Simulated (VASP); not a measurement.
Calculation: PBE GGA, VASP's PBE PAW potentials (set 64) (plane waves; VASP 6.6.1).

A VASP calculation is set up with these files.

**KPOINTS**
```
Automatic mesh
0
Gamma
6 6 4
0 0 0
```

### INCAR
```
SYSTEM = Zr2SN2
PREC = Accurate
ENCUT = 500
EDIFF = 1E-6
NELM = 100
ALGO = Normal
LREAL = .FALSE.
LASPH = .TRUE.
ISMEAR = 0
SIGMA = 0.05
GGA = PE
LMAXMIX = 4
LWAVE = .TRUE.
LCHARG = .FALSE.
```

**POSCAR**
```
Zr2SN2
1.0
  3.6268148687   0.0000000000   0.0000000000
 -1.8134074344   3.1409133918   0.0000000000
  0.0000000000   0.0000000000   6.4503732618
Zr S N
2 1 2
Cartesian
  1.8134092477   1.0469700836   1.9092906861
 -0.0000018134   2.0939433082   4.5410825757
  0.0000000000   0.0000000000   0.0000000000
 -0.0000018134   2.0939433082   2.3561121805
  1.8134092477   1.0469700836   4.0942610813
```

POTCAR, in this order: Zr_sv S N (PBE.64 set). Program: vasp_std.

Question: What does the run give for the energy per atom (σ→0), band gap (on the k-mesh)?

Answer: 
```
Item                               Value
------------------------  --------------
energy per atom (σ→0)     -9.280 eV/atom
band gap (on the k-mesh)         0.60 eV
```

### OSZICAR
```
...
DAV:   9    -0.463984418831E+02    0.28058E-01   -0.24443E-01  1552   0.235E+00    0.807E-01
DAV:  10    -0.463995829146E+02   -0.11410E-02   -0.32928E-02  1376   0.116E+00    0.246E-01
DAV:  11    -0.463993296743E+02    0.25324E-03   -0.47186E-03  1440   0.400E-01    0.110E-01
DAV:  12    -0.463993093983E+02    0.20276E-04   -0.10443E-03  1944   0.196E-01    0.480E-02
DAV:  13    -0.463993089017E+02    0.49662E-06   -0.83315E-05  1528   0.625E-02    0.141E-02
DAV:  14    -0.463993070692E+02    0.18325E-05   -0.20079E-05  1648   0.262E-02    0.753E-03
DAV:  15    -0.463993070171E+02    0.52034E-07   -0.54732E-06  1232   0.136E-02
   1 F= -.46399307E+02 E0= -.46399307E+02  d E =-.229451E-11
```

The structure comes from a computed database's Zr2SN2 entry (P-3m1); how it stands against other phases isn't given here. It was relaxed first.
